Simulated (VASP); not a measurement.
All values below come from LDA (Ceperley-Alder, Perdew-Zunger), VASP's LDA PAW potentials (set 64) (plane waves; VASP 6.6.1).

A VASP calculation is set up with these files.

POSCAR:
```
SnSb
1
   -0.0000000000     3.0216840700     3.0216840700
    3.0216840700    -0.0000000000     3.0216840700
    3.0216840700     3.0216840700     0.0000000000
Sn Sb
1 1
Direct
  0.5000000000   0.5000000000   0.5000000000
  0.0000000000   0.0000000000   0.0000000000
```

INCAR:
```
ALGO=Normal
EDIFF=1E-6
EDIFFG=-0.01
ENCUT=400
IBRION=2
ISIF=3
ISMEAR=1
LASPH=.TRUE.
LCHARG=.FALSE.
LMAXMIX=4
LREAL=.FALSE.
LWAVE=.FALSE.
NELM=100
NSW=60
PREC=Accurate
SIGMA=0.1
SYSTEM=SnSb
```

File KPOINTS:
```
Automatic mesh
0
Gamma
 10 10 10
0 0 0
```

POTCAR, in this order: Sn_d Sb (LDA.64 set). Program: vasp_std.

Question: What will the output report for the number of irreducible k-points (NKPTS), number of bands (NBANDS), largest plane-wave count, number of space-group operations, FFT grid (NGX, NGY, NGZ)?

Answer: 
```
Property                                       Value
--------------------------------------  ------------
number of irreducible k-points (NKPTS)            47
number of bands (NBANDS)                          13
largest plane-wave count                        1014
number of space-group operations                  48
FFT grid (NGX, NGY, NGZ)                28 × 28 × 28
```

The structure comes from a computed database's SnSb entry (Fm-3m); how it stands against other phases isn't given here. This run relaxes it. Symmetry was kept, so distortions that lower it aren't found. The start is the result of an earlier pass. The electron count is odd and the run is not spin-polarised, which forces a metal.
